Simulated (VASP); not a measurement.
All values below come from PBE GGA, VASP's PBE PAW potentials (set 64) (plane waves; VASP).

VASP input:

KPOINTS:
```
Automatic mesh
0
Gamma
6 6 4
0 0 0
```

### POSCAR
```
PbO
4.0566560
  1.0000000164   0.0000000000   0.0000000000
  0.0000000000   1.0000000164   0.0000000000
  0.0000000000   0.0000000000   1.3439830306
Pb O
2 2
Direct
  0.5000000000   0.0000000000   0.7814729638
  1.0000000000   0.5000000000   0.2185270362
  0.4815118662   0.5000000000   0.0000000000
  0.0000000000   0.0000000000   0.0000000000
```

**INCAR**
```
SYSTEM = PbO
PREC = Accurate
ENCUT = 600
EDIFF = 1E-7
NELM = 100
ALGO = Normal
LREAL = .FALSE.
LASPH = .TRUE.
ISMEAR = 0
SIGMA = 0.05
GGA = PE
LMAXMIX = 4
LWAVE = .FALSE.
LCHARG = .FALSE.
ISIF = 2
```

POTCAR, in this order: Pb_d O (PBE.64 set). Program: vasp_std.

Without a dispersion term in the relaxation, distances and binding between the weakly bound layers, chains or molecules are unreliable, and so is what depends on them. Unless said otherwise, spin-orbit coupling is left out, though it shifts the bands of the heavy elements here.

Task: Predict the energy per atom (σ→0), largest force, band gap (on the k-mesh).

Result: 
| Quantity | Value |
|---|---|
| energy per atom (σ→0) | -5.376 eV/atom |
| band gap (on the k-mesh) | 1.68 eV |
| largest force | 0.446 eV/Å |

**OSZICAR**
```
...
DAV:  12    -0.215034993335E+02    0.30022E-04   -0.33861E-04  3400   0.187E-01    0.719E-02
DAV:  13    -0.215034429184E+02    0.56415E-04   -0.43480E-04  4400   0.183E-01    0.116E-02
DAV:  14    -0.215034449792E+02   -0.20609E-05   -0.44240E-05  2952   0.467E-02    0.105E-02
DAV:  15    -0.215034438438E+02    0.11354E-05   -0.22101E-05  4760   0.434E-02    0.345E-03
DAV:  16    -0.215034436706E+02    0.17316E-06   -0.27005E-06  3880   0.154E-02    0.860E-04
DAV:  17    -0.215034439084E+02   -0.23774E-06   -0.58021E-07  3208   0.734E-03    0.113E-03
DAV:  18    -0.215034439458E+02   -0.37402E-07   -0.16977E-07  1656   0.576E-03
   1 F= -.21503444E+02 E0= -.21503444E+02  d E =-.706970E-15
```

The compound is PbO in the litharge structure. This cell was strained or had an atom moved on purpose.
